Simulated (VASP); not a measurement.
# CsNaI2 (alpha-NaFeO2 type (invented)) (R-3m) in VASP: further runs

The runs below take CsNaI2 (alpha-NaFeO2 type (invented)) through single point, relaxation of cell and atoms, with PBE.

Everything below comes from runs of VASP 6.6.1. Logs are shortened: lines on timing, memory, paths and dates and some standing lists are left out, and cuts for length are marked.

## (1) The cell of the first run

Symmetry: R-3m, No. 166, trigonal system. Conventional cell: a = 5.012 Å, b = 5.012 Å, c = 25.502 Å, α = 90.00°, β = 90.00°, γ = 120.00°. Na (site symmetry -3m) has 6 I at 3.37 Å within 4.4 Å. Within 5.2 Å of Cs (site symmetry -3m) lie 6 I at 3.84 Å and 6 Cs at 5.01 Å and 6 Na at 5.14 Å. I (site symmetry 3m) has 3 Na at 3.37 Å and 3 Cs at 3.84 Å and 3 I at 4.51 Å within 4.6 Å.

## (2) Single point, PBE

INCAR

```
PREC = Accurate ; ENCUT = 520
EDIFF = 1E-7 ; ISMEAR = 0
SIGMA = 0.01 ; LREAL = F
LASPH = T ; NELM = 80
ALGO = Normal ; ISIF = 2
LWAVE = F ; LCHARG = T
GGA = PE ; LELF = T
LVHAR = T ; NBANDS = 23
```

KPOINTS

```
regular mesh
0
Gamma
  6 6 6
```

POSCAR

```
CsNaI2
1.0
    2.5061618790      1.4469332355      8.5006897787
   -2.5061618790      1.4469332355      8.5006897787
    0.0000000000     -2.8938664710      8.5006897787
Na Cs I
1 1 2
Direct
    1.0000000000      0.0000000000      0.0000000000
    0.5000000000      0.5000000000      0.5000000000
    0.2654169612      0.2654169612      0.2654169612
    0.7345830388      0.7345830388      0.7345830388
```

Potentials or basis: VASP PAW PBE potentials, release 64 (Na_pv, Cs_sv, I).

Started as:

```console
cat potpaw_PBE.64/Na_pv/POTCAR potpaw_PBE.64/Cs_sv/POTCAR potpaw_PBE.64/I/POTCAR > POTCAR
mpirun -np 1 vasp_std > vasp.out
```

OUTCAR:

```text
PREC = Accurate
   ENCUT = 520
   EDIFF = 1E-7
   ISMEAR = 0
   LREAL = F
   LASPH = T
   NELM = 80
   ISIF = 2
   GGA = PE

 ion  position               nearest neighbor table
   1  0.000  0.000  0.000-
   2  0.500  0.500  0.500-
   3  0.265  0.265  0.265-
   4  0.735  0.735  0.735-

  LATTYP: Found a trigonal (rhomboedric) cell.
 ALAT       =     8.9797655796
 COS(alpha) =     0.8442176553

  Lattice vectors:

 A1 = (   2.5061618790,   1.4469332355,   8.5006897787)
 A2 = (  -2.5061618790,   1.4469332355,   8.5006897787)
 A3 = (   0.0000000000,  -2.8938664710,   8.5006897787)

Analysis of symmetry for initial positions (statically):
=====================================================================
 Subroutine PRICEL returns:
 Original cell was already a primitive cell.

 Routine SETGRP: Setting up the symmetry group for a
 trigonal (rhombohedral) supercell.

 Subroutine GETGRP returns: Found 12 space group operations
 (whereof 12 operations were pure point group operations)
 out of a pool of 12 trial point group operations.

The static configuration has the point symmetry D_3d.

Analysis of symmetry for dynamics (positions and initial velocities):
=====================================================================
 Subroutine PRICEL returns:
 Original cell was already a primitive cell.

 Routine SETGRP: Setting up the symmetry group for a
 trigonal (rhombohedral) supercell.

 Subroutine GETGRP returns: Found 12 space group operations
 (whereof 12 operations were pure point group operations)
 out of a pool of 12 trial point group operations.

The dynamic configuration has the point symmetry D_3d.

 Subroutine INISYM returns: Found 12 space group operations
 (whereof 12 operations are pure point group operations),
 and found     1 'primitive' translations

----------------------------------------------------------------------------------------

                                     Primitive cell

  volume of cell :     184.9537

  direct lattice vectors                    reciprocal lattice vectors
     2.506161879  1.446933235  8.500689779     0.199508262  0.115186149  0.039212504
    -2.506161879  1.446933235  8.500689779    -0.199508262  0.115186149  0.039212504
     0.000000000 -2.893866471  8.500689779     0.000000000 -0.230372297  0.039212504

  length of vectors
     8.979765580  8.979765580  8.979765580     0.233685720  0.233685720  0.233685720

  position of ions in fractional coordinates (direct lattice)
     0.000000000  0.000000000  0.000000000
     0.500000000  0.500000000  0.500000000
     0.265416961  0.265416961  0.265416961
     0.734583039  0.734583039  0.734583039

  ion indices of the primitive-cell ions
   primitive index   ion index
                 1           1
                 2           2
                 3           3
                 4           4

----------------------------------------------------------------------------------------

 KPOINTS: regular mesh

Automatic generation of k-mesh.
 Grid dimensions read from file:
 generate k-points for:    6    6    6

 Generating k-lattice:

  Cartesian coordinates                     Fractional coordinates (reciprocal lattice)
     0.033251377  0.019197691  0.006535417     0.166666667  0.000000000  0.000000000
    -0.033251377  0.019197691  0.006535417     0.000000000  0.166666667  0.000000000
     0.000000000 -0.038395383  0.006535417     0.000000000  0.000000000  0.166666667

  Length of vectors
     0.038947620  0.038947620  0.038947620

  Shift w.r.t. Gamma in fractional coordinates (k-lattice)
     0.000000000  0.000000000  0.000000000

 Subroutine IBZKPT returns following result:
 ===========================================

 Found     32 irreducible k-points:

 Following reciprocal coordinates:
            Coordinates               Weight
  0.000000  0.000000  0.000000      1.000000
  0.166667 -0.000000  0.000000      6.000000
  0.333333 -0.000000  0.000000      6.000000
  0.500000 -0.000000  0.000000      3.000000
  0.166667  0.166667  0.000000      6.000000
  0.333333  0.166667  0.000000     12.000000
[... 16 lines left out ...]
  0.500000  0.500000  0.166667      6.000000
 -0.333333  0.500000  0.166667     12.000000
 [... further k-points ...]
   k-points           NKPTS =     32   k-points in BZ     NKDIM =     32   number of bands    NBANDS=     23
   number of dos      NEDOS =    301   number of ions     NIONS =      4
   total plane-waves  NPLWV = 343000
   dimension x,y,z NGX =    70 NGY =   70 NGZ =   70
   dimension x,y,z NGXF=   140 NGYF=  140 NGZF=  140
   ions per type =               1   1   2
   NGX,Y,Z   is equivalent  to a cutoff of  12.96, 12.96, 12.96 a.u.
   NGXF,Y,Z  is equivalent  to a cutoff of  25.92, 25.92, 25.92 a.u.
 SYSTEM =  unknown system
   PREC   = accura    normal or accurate (medium, high low for compatibility)
   ISTART =      0    job   : 0-new  1-cont  2-samecut
   ICHARG =      2    charge: 1-file 2-atom 10-const
   ISPIN  =      1    spin polarized calculation?
   LNONCOLLINEAR =      F non collinear calculations
   LSORBIT =      F    spin-orbit coupling
   LASPH  =      T    aspherical Exc in radial PAW
   ENCUT  =  520.0 eV  38.22 Ry    6.18 a.u.  16.70 16.70 16.70*2*pi/ulx,y,z
   NELM   =     80;   NELMIN=  2; NELMDL= -5     # of ELM steps
   EDIFF  = 0.1E-06   stopping-criterion for ELM
   LREAL  =      F    real-space projection
   EDIFFG = 0.1E-05   stopping-criterion for IOM
   NSW    =      0    number of steps for IOM
   IBRION =     -1    ionic relax: 0-MD 1-quasi-New 2-CG
   NFREE  =      0    steps in history (QN), initial steepest desc. (CG)
   ISIF   =      2    stress and relaxation
   ISYM   =      2    0-nonsym 1-usesym 2-fastsym
   POTIM  = 0.5000    time-step for ionic-motion
   TEBEG  =    0.0;   TEEND  =   0.0 temperature during run
   PSTRESS=    0.0 pullay stress
   NELECT =      30.0000    total number of electrons
   NUPDOWN=      -1.0000    fix difference up-down
   EMIN   =  10.00;   EMAX   =-10.00  energy-range for DOS
   EFERMI =   0.00;   METHOD = LEGACY
   ISMEAR =     0;   SIGMA  =   0.01  broadening in eV -4-tet -1-fermi 0-gaus
   EFERMI_NEDOS =   21; number of points for ismear=-14 and -15
   IALGO  =     38    algorithm
   IMIX   =      4    mixing-type and parameters
     AMIX     =   0.40;   BMIX     =  1.00
     AMIX_MAG =   1.60;   BMIX_MAG =  1.00
  volume/ion in A,a.u.               =      46.24       312.03
  Fermi-wavevector in a.u.,A,eV,Ry     =   0.892814  1.687173 10.845429  0.797117
  Thomas-Fermi vector in A             =   2.014811
   LORBIT       =      0    0 simple, 1 ext, 2 COOP (PROOUT), +10 PAW based schemes
   GGA     = PE    functional components
   LHFCALC =     F    Hartree Fock is set to
   AEXX    =    0.0000 exact exchange contribution
   IVDW    =     0    specifies the selected vdW correction
   LEPSILON=     F    determine dielectric tensor
   LRPA    =     F    only Hartree local field effects (RPA)
 non-spin polarized calculation
 Gauss-broadening in eV      SIGMA  =   0.01
  energy-cutoff  :      520.00
  volume of cell :      184.95
 maximum number of plane-waves:      5024
 NGX is ok and might be reduce to    70
   NGX = 33   NGY = 33   NGZ = 33

 number of electron      30.0000005 magnetization

 Free energy of the ion-electron system (eV)
  ---------------------------------------------------
  ext. energy  EPLUGINS =         0.00000000
  ---------------------------------------------------
  free energy    TOTEN  =       -10.74953044 eV

  energy without entropy =      -10.74953044  energy(sigma->0) =      -10.74953044

 E-fermi :   0.0637     XC(G=0):  -7.1625

 val. band max:       -0.0135974145   @ k =   0.0000   0.0000   0.0000
 cond. band min:       3.5070488406   @ k =   0.0000   0.0000   0.0000
 fundamental gap:      3.5206462551
 Fermi energy:         0.0636694404

 k-point     1 :       0.0000    0.0000    0.0000
  band No.  band energies     occupation
      1     -22.5774      2.00000
      2     -22.5611      2.00000
      3     -22.5611      2.00000
      4     -20.2339      2.00000
      5     -10.6019      2.00000
      6     -10.4886      2.00000
[... 15 lines left out ...]
     22       6.8539      0.00000
     23       7.4809      0.00000

 k-point     2 :       0.1667   -0.0000    0.0000
  band No.  band energies     occupation
      1     -22.5773      2.00000
      2     -22.5614      2.00000
      3     -22.5611      2.00000
      4     -20.2300      2.00000
      5     -10.5814      2.00000
      6     -10.4692      2.00000
[... 15 lines left out ...]
     22       6.9404      0.00000
     23       7.2278      0.00000

 k-point     3 :       0.3333   -0.0000    0.0000
  band No.  band energies     occupation
      1     -22.5772      2.00000
      2     -22.5620      2.00000
      3     -22.5613      2.00000
      4     -20.2222      2.00000
      5     -10.5247      2.00000
      6     -10.4460      2.00000
[... 15 lines left out ...]
     22       7.3272      0.00000
     23       7.3831      0.00000

 k-point     4 :       0.5000   -0.0000    0.0000
  band No.  band energies     occupation
      1     -22.5771      2.00000
      2     -22.5623      2.00000
      3     -22.5613      2.00000
      4     -20.2183      2.00000
      5     -10.4692      2.00000
      6     -10.4617      2.00000
[... 15 lines left out ...]
     22       7.2030      0.00000
     23       7.9956      0.00000

 k-point     5 :       0.1667    0.1667    0.0000
  band No.  band energies     occupation
      1     -22.5773      2.00000
      2     -22.5614      2.00000
      3     -22.5611      2.00000
      4     -20.2300      2.00000
      5     -10.5867      2.00000
      6     -10.4635      2.00000
[... 434 lines left out ...]
 k-point    22 :      -0.1667    0.3333    0.1667
  band No.  band energies     occupation
      1     -22.5771      2.00000
      2     -22.5621      2.00000
      3     -22.5615      2.00000
      4     -20.2183      2.00000
      5     -10.4998      2.00000
      6     -10.4299      2.00000
[... 15 lines left out ...]
     22       7.6152      0.00000
     23       7.7163      0.00000

 k-point    23 :       0.5000    0.5000    0.1667
  band No.  band energies     occupation
      1     -22.5772      2.00000
      2     -22.5620      2.00000
      3     -22.5613      2.00000
      4     -20.2222      2.00000
      5     -10.5384      2.00000
      6     -10.4322      2.00000
[... 15 lines left out ...]
     22       7.1753      0.00000
     23       7.6246      0.00000

 k-point    24 :      -0.3333    0.5000    0.1667
  band No.  band energies     occupation
      1     -22.5771      2.00000
      2     -22.5621      2.00000
      3     -22.5615      2.00000
      4     -20.2183      2.00000
      5     -10.4930      2.00000
      6     -10.4376      2.00000
[... 15 lines left out ...]
     22       7.5133      0.00000
     23       8.0883      0.00000

 [... further k-points ...]

------------------------ aborting loop because EDIFF is reached ----------------------------------------

  FORCE on cell =-STRESS in cart. coord.  units (eV):
  Direction    XX          YY          ZZ          XY          YZ          ZX
  --------------------------------------------------------------------------------------
  -------------------------------------------------------------------------------------
  Total        0.0196419      0.0196419      0.0264706      0.0000000     -0.0000000      0.0000000
  in kB        0.1701499      0.1701499      0.2293040      0.0000000     -0.0000000      0.0000000
  external PRESSURE =       0.1898679 kB  Pullay stress =       0.0000000 kB

 VOLUME and BASIS-vectors are now :
 -----------------------------------------------------------------------------
  energy-cutoff  :      520.00
  volume of cell :      184.95
      direct lattice vectors                 reciprocal lattice vectors
     2.506161879  1.446933235  8.500689779     0.199508262  0.115186149  0.039212504
    -2.506161879  1.446933235  8.500689779    -0.199508262  0.115186149  0.039212504
     0.000000000 -2.893866471  8.500689779     0.000000000 -0.230372297  0.039212504

 POSITION                                       TOTAL-FORCE (eV/Angst)
 -----------------------------------------------------------------------------------
      0.00000      0.00000      0.00000         0.000000     -0.000000     -0.000000
      0.00000      0.00000     12.75103        -0.000000     -0.000000     -0.000000
      0.00000      0.00000      6.76868         0.000000      0.000000      0.003418
      0.00000      0.00000     18.73339         0.000000     -0.000000     -0.003418
 -----------------------------------------------------------------------------------
    total drift:                               -0.000000     -0.000000      0.000000

  FREE ENERGIE OF THE ION-ELECTRON SYSTEM (eV)
  ---------------------------------------------------
  free  energy   TOTEN  =       -10.7495304372 eV

  energy  without entropy=      -10.7495304372  energy(sigma->0) =      -10.74953044
```

It took 3.8 min on 1 thread of Intel Xeon 6975P-C (Granite Rapids), shared host; peak memory 0.73 GiB.

What came out:

* Free energy: -10.7495 eV
* Pressure: 0.0 GPa
* Largest force: 0.003 eV/Å
* Band gap on the k mesh: 3.52 eV

Forces in eV/Å, atoms in the order of the input:
```
Na   0.000  0.000  0.000
Cs   0.000  0.000  0.000
I    0.000  0.000  0.003
I    0.000  0.000 -0.003
```

Caveat: spin-orbit coupling is left out, which moves the levels of the heavy elements.

## (3) Single point, PBE

This run uses another cell than the first one, of 46.48 Å³/atom.

INCAR

```
ALGO = Normal ; EDIFF = 1E-7
ENCUT = 520 ; GGA = PE
ISIF = 2 ; ISMEAR = 0
LASPH = True ; LCHARG = False
LREAL = False ; LWAVE = False
NBANDS = 23 ; NELM = 100
PREC = Accurate ; SIGMA = 0.1
```

KPOINTS

```
k-points
0
Gamma
  6 6 6
```

POSCAR

```
CsNaI2
1.0
    2.5286296186      1.4599049910      8.3938787703
   -2.5286296186      1.4599049910      8.3938787703
    0.0000000000     -2.9198099820      8.3938787703
Na Cs I
1 1 2
Direct
    1.0000000000      0.0000000000      0.0000000000
    0.5000000000      0.5000000000      0.5000000000
    0.2649277532      0.2649277532      0.2649277532
    0.7350722468      0.7350722468      0.7350722468
```

Potentials or basis: VASP PAW PBE potentials, release 64 (Na_pv, Cs_sv, I).

Started as:

```console
cat potpaw_PBE.64/Na_pv/POTCAR potpaw_PBE.64/Cs_sv/POTCAR potpaw_PBE.64/I/POTCAR > POTCAR
mpirun -np 1 vasp_std > vasp.out
```

Run time: 4.2 min. Hardware: 1 thread of Intel Xeon 6975P-C (Granite Rapids), shared host; peak memory 0.74 GiB.

Results (log left out):

```
Free energy            : -10.7474 eV
Pressure               : 0.0 GPa
Largest force          : 0.035 eV/Å
Band gap on the k mesh : 3.50 eV
```

Forces in eV/Å, atoms in the order of the input:
```
Na   0.000  0.000  0.000
Cs   0.000  0.000  0.000
I    0.000  0.000  0.035
I    0.000  0.000 -0.035
```

Stress tensor (GPa, compression positive):
```
-0.07  0.00  0.00
 0.00 -0.07  0.00
 0.00  0.00  0.14
```

Levels at points of the mesh, in eV from the valence-band top:
```csv
k point,band 13,band 14,band 15,band 16,band 17,band 18
"(0.00, 0.00, 0.00)",-0.11,-0.11,0.00,3.50,5.26,5.33
"(0.50, 0.00, 0.00)",-0.66,-0.20,-0.20,4.72,5.41,5.86
"(0.50, 0.50, 0.00)",-0.41,-0.35,-0.34,4.45,5.03,5.53
"(0.50, 0.50, 0.50)",-0.30,-0.24,-0.24,4.57,4.74,4.91
```

Caveat: spin-orbit coupling is left out, which moves the levels of the heavy elements.

(Part 1 of 2 ends here.)
